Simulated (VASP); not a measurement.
OSZICAR of a VASP run on OSi62:

### OSZICAR
```
...
RMM:   2    -0.339983491527E+03   -0.12104E-01   -0.12833E-01   673   0.669E-01    0.187E-01
RMM:   3    -0.339984447576E+03   -0.95605E-03   -0.17948E-02   748   0.284E-01    0.126E-01
RMM:   4    -0.339984377310E+03    0.70267E-04   -0.24994E-03   697   0.111E-01    0.725E-02
RMM:   5    -0.339984387261E+03   -0.99517E-05   -0.55750E-04   662   0.520E-02    0.271E-02
RMM:   6    -0.339984402752E+03   -0.15491E-04   -0.12999E-04   614   0.238E-02    0.157E-02
RMM:   7    -0.339984405020E+03   -0.22673E-05   -0.27329E-05   431   0.101E-02
  56 F= -.33998441E+03 E0= -.33998440E+03  d E =-.162450E-01  mag=     3.0000
       N       E                     dE             d eps       ncg     rms          rms(c)
DAV:   1    -0.339983257462E+03    0.11453E-02   -0.10240E+00   656   0.198E+00    0.299E-01
RMM:   2    -0.339986859143E+03   -0.36017E-02   -0.38181E-02   679   0.367E-01    0.103E-01
RMM:   3    -0.339987152755E+03   -0.29361E-03   -0.54076E-03   753   0.156E-01    0.695E-02
RMM:   4    -0.339987128875E+03    0.23880E-04   -0.73823E-04   700   0.608E-02    0.402E-02
RMM:   5    -0.339987133026E+03   -0.41510E-05   -0.16201E-04   616   0.282E-02    0.144E-02
RMM:   6    -0.339987137627E+03   -0.46016E-05   -0.39022E-05   454   0.136E-02
  57 F= -.33998714E+03 E0= -.33998714E+03  d E =-.189776E-01  mag=     3.0000
       N       E                     dE             d eps       ncg     rms          rms(c)
DAV:   1    -0.339990267042E+03   -0.31340E-02   -0.16018E+00   656   0.247E+00    0.414E-01
RMM:   2    -0.339995866465E+03   -0.55994E-02   -0.61428E-02   673   0.447E-01    0.139E-01
RMM:   3    -0.339996246604E+03   -0.38014E-03   -0.87968E-03   750   0.188E-01    0.900E-02
RMM:   4    -0.339996169853E+03    0.76751E-04   -0.11347E-03   700   0.730E-02    0.444E-02
RMM:   5    -0.339996174419E+03   -0.45666E-05   -0.24637E-04   643   0.334E-02    0.213E-02
RMM:   6    -0.339996181401E+03   -0.69819E-05   -0.52948E-05   482   0.150E-02
  58 F= -.33999618E+03 E0= -.33999618E+03  d E =-.904377E-02  mag=     3.0000
       N       E                     dE             d eps       ncg     rms          rms(c)
DAV:   1    -0.339995018340E+03    0.11561E-02   -0.73791E-01   656   0.167E+00    0.282E-01
RMM:   2    -0.339997599057E+03   -0.25807E-02   -0.28206E-02   675   0.304E-01    0.947E-02
RMM:   3    -0.339997783855E+03   -0.18480E-03   -0.41376E-03   754   0.128E-01    0.614E-02
RMM:   4    -0.339997748995E+03    0.34860E-04   -0.51736E-04   691   0.496E-02    0.305E-02
RMM:   5    -0.339997751765E+03   -0.27698E-05   -0.11558E-04   567   0.228E-02    0.145E-02
RMM:   6    -0.339997754909E+03   -0.31436E-05   -0.23159E-05   421   0.103E-02
  59 F= -.33999775E+03 E0= -.33999775E+03  d E =-.106173E-01  mag=     3.0000
       N       E                     dE             d eps       ncg     rms          rms(c)
DAV:   1    -0.339999985675E+03   -0.22339E-02   -0.84573E-01   640   0.180E+00    0.268E-01
RMM:   2    -0.340002913686E+03   -0.29280E-02   -0.31710E-02   681   0.323E-01    0.923E-02
RMM:   3    -0.340003179150E+03   -0.26546E-03   -0.46744E-03   769   0.139E-01    0.641E-02
RMM:   4    -0.340003143310E+03    0.35839E-04   -0.58063E-04   692   0.529E-02    0.299E-02
RMM:   5    -0.340003149701E+03   -0.63903E-05   -0.11704E-04   582   0.239E-02    0.117E-02
RMM:   6    -0.340003152848E+03   -0.31470E-05   -0.25463E-05   422   0.106E-02
  60 F= -.34000315E+03 E0= -.34000315E+03  d E =-.539794E-02  mag=     3.0000
       N       E                     dE             d eps       ncg     rms          rms(c)
DAV:   1    -0.340000975085E+03    0.21746E-02   -0.11430E+00   640   0.209E+00    0.308E-01
RMM:   2    -0.340004951049E+03   -0.39760E-02   -0.42992E-02   682   0.376E-01    0.106E-01
RMM:   3    -0.340005309632E+03   -0.35858E-03   -0.62800E-03   760   0.160E-01    0.746E-02
RMM:   4    -0.340005263459E+03    0.46173E-04   -0.79964E-04   696   0.621E-02    0.346E-02
RMM:   5    -0.340005272370E+03   -0.89112E-05   -0.15775E-04   622   0.279E-02    0.136E-02
RMM:   6    -0.340005276588E+03   -0.42177E-05   -0.34204E-05   439   0.123E-02
  61 F= -.34000528E+03 E0= -.34000527E+03  d E =-.752168E-02  mag=     3.0000
       N       E                     dE             d eps       ncg     rms          rms(c)
DAV:   1    -0.340007481811E+03   -0.22094E-02   -0.34701E-01   656   0.117E+00    0.179E-01
RMM:   2    -0.340008868623E+03   -0.13868E-02   -0.14773E-02   674   0.227E-01    0.667E-02
RMM:   3    -0.340008965060E+03   -0.96438E-04   -0.19684E-03   736   0.947E-02    0.442E-02
RMM:   4    -0.340008952380E+03    0.12680E-04   -0.28080E-04   684   0.377E-02    0.235E-02
RMM:   5    -0.340008953290E+03   -0.90961E-06   -0.55994E-05   479   0.166E-02
  62 F= -.34000895E+03 E0= -.34000895E+03  d E =-.367670E-02  mag=     3.0000
       N       E                     dE             d eps       ncg     rms          rms(c)
DAV:   1    -0.340008363419E+03    0.58896E-03   -0.46724E-01   640   0.135E+00    0.206E-01
RMM:   2    -0.340010231559E+03   -0.18681E-02   -0.19848E-02   673   0.264E-01    0.765E-02
RMM:   3    -0.340010364089E+03   -0.13253E-03   -0.26322E-03   735   0.110E-01    0.512E-02
RMM:   4    -0.340010348767E+03    0.15323E-04   -0.37790E-04   690   0.439E-02    0.273E-02
RMM:   5    -0.340010349990E+03   -0.12233E-05   -0.74727E-05   531   0.195E-02
  63 F= -.34001035E+03 E0= -.34001035E+03  d E =-.507340E-02  mag=     3.0000
       N       E                     dE             d eps       ncg     rms          rms(c)
DAV:   1    -0.340012051610E+03   -0.17028E-02   -0.24805E-01   656   0.993E-01    0.153E-01
RMM:   2    -0.340013092234E+03   -0.10406E-02   -0.11281E-02   648   0.199E-01    0.647E-02
RMM:   3    -0.340013142308E+03   -0.50074E-04   -0.13947E-03   699   0.811E-02    0.448E-02
RMM:   4    -0.340013130601E+03    0.11707E-04   -0.27661E-04   673   0.361E-02    0.226E-02
RMM:   5    -0.340013133000E+03   -0.23988E-05   -0.44697E-05   461   0.151E-02
  64 F= -.34001313E+03 E0= -.34001313E+03  d E =-.278301E-02  mag=     3.0000
       N       E                     dE             d eps       ncg     rms          rms(c)
DAV:   1    -0.340012245690E+03    0.88491E-03   -0.54730E-01   656   0.147E+00    0.225E-01
RMM:   2    -0.340014561228E+03   -0.23155E-02   -0.25054E-02   647   0.296E-01    0.978E-02
RMM:   3    -0.340014660501E+03   -0.99272E-04   -0.30509E-03   693   0.120E-01    0.679E-02
RMM:   4    -0.340014633187E+03    0.27313E-04   -0.64772E-04   694   0.546E-02    0.341E-02
RMM:   5    -0.340014637582E+03   -0.43943E-05   -0.97131E-05   581   0.220E-02
  65 F= -.34001464E+03 E0= -.34001464E+03  d E =-.428759E-02  mag=     3.0000
       N       E                     dE             d eps       ncg     rms          rms(c)
DAV:   1    -0.340015676070E+03   -0.10429E-02   -0.37138E-01   656   0.119E+00    0.179E-01
RMM:   2    -0.340017052361E+03   -0.13763E-02   -0.14258E-02   678   0.219E-01    0.622E-02
RMM:   3    -0.340017149030E+03   -0.96669E-04   -0.18400E-03   719   0.906E-02    0.430E-02
RMM:   4    -0.340017140660E+03    0.83696E-05   -0.28011E-04   674   0.373E-02    0.242E-02
RMM:   5    -0.340017144333E+03   -0.36730E-05   -0.58658E-05   482   0.167E-02
  66 F= -.34001714E+03 E0= -.34001714E+03  d E =-.250675E-02  mag=     3.0000
       N       E                     dE             d eps       ncg     rms          rms(c)
DAV:   1    -0.340014672049E+03    0.24686E-02   -0.95171E-01   656   0.190E+00    0.282E-01
RMM:   2    -0.340018193274E+03   -0.35212E-02   -0.36705E-02   675   0.349E-01    0.984E-02
RMM:   3    -0.340018441025E+03   -0.24775E-03   -0.47630E-03   719   0.145E-01    0.694E-02
RMM:   4    -0.340018418386E+03    0.22639E-04   -0.71666E-04   694   0.596E-02    0.407E-02
RMM:   5    -0.340018426820E+03   -0.84337E-05   -0.15449E-04   620   0.267E-02    0.168E-02
RMM:   6    -0.340018429911E+03   -0.30912E-05   -0.32067E-05   440   0.125E-02
  67 F= -.34001843E+03 E0= -.34001843E+03  d E =-.379233E-02  mag=     3.0000
       N       E                     dE             d eps       ncg     rms          rms(c)
DAV:   1    -0.340017588072E+03    0.83875E-03   -0.63387E-01   656   0.154E+00    0.262E-01
RMM:   2    -0.340020075838E+03   -0.24878E-02   -0.26124E-02   680   0.284E-01    0.886E-02
RMM:   3    -0.340020233504E+03   -0.15767E-03   -0.34833E-03   734   0.118E-01    0.570E-02
RMM:   4    -0.340020211946E+03    0.21558E-04   -0.47018E-04   699   0.463E-02    0.340E-02
RMM:   5    -0.340020213987E+03   -0.20414E-05   -0.83682E-05   526   0.201E-02
  68 F= -.34002021E+03 E0= -.34002021E+03  d E =-.178408E-02  mag=     3.0000
       N       E                     dE             d eps       ncg     rms          rms(c)
DAV:   1    -0.340020034720E+03    0.17723E-03   -0.52909E-02   704   0.443E-01    0.750E-02
RMM:   2    -0.340020239524E+03   -0.20480E-03   -0.21400E-03   685   0.823E-02    0.259E-02
RMM:   3    -0.340020254505E+03   -0.14982E-04   -0.28951E-04   693   0.344E-02    0.169E-02
RMM:   4    -0.340020253783E+03    0.72203E-06   -0.42877E-05   451   0.141E-02
  69 F= -.34002025E+03 E0= -.34002025E+03  d E =-.182387E-02  mag=     3.0000
       N       E                     dE             d eps       ncg     rms          rms(c)
DAV:   1    -0.340020838269E+03   -0.58376E-03   -0.15534E-01   656   0.790E-01    0.137E-01
RMM:   2    -0.340021456271E+03   -0.61800E-03   -0.65511E-03   664   0.156E-01    0.478E-02
RMM:   3    -0.340021499537E+03   -0.43266E-04   -0.89503E-04   689   0.662E-02    0.307E-02
RMM:   4    -0.340021497519E+03    0.20182E-05   -0.14445E-04   653   0.280E-02    0.190E-02
RMM:   5    -0.340021499536E+03   -0.20172E-05   -0.28434E-05   431   0.124E-02
  70 F= -.34002150E+03 E0= -.34002150E+03  d E =-.124575E-02  mag=     3.0000
```

Which electronic solver shows in the log?

Both blocked Davidson and RMM-DIIS: each ionic step opens with a Davidson iteration (DAV) and goes on with RMM-DIIS (RMM). The INCAR had ALGO = Fast.

How was spin treated?

Collinear spin (ISPIN = 2): the summary line carries one mag value, 3.00 μB in the cell.

Can the final energy be trusted as converged?

The run did not converge; its last values are not results. It stopped with EDIFF = 1E-5, NELM = 100, NSW = 70 and EDIFFG = -0.03 after 70 ionic steps (PBE GGA, plane waves, VASP's PBE PAW potentials (set 64)). The run did not end as a converged relaxation.  The cell is charged, with a uniform compensating background. The supercell is sampled at Γ alone, which is coarse: total energies, pressure and levels can be off, energies of defects by several tenths of an eV.

The cell is a supercell with a defect, built from Si (diamond): O_Si-vac_Si, charge +1. The total moment is imposed (NUPDOWN), so this need not be the lowest spin state.
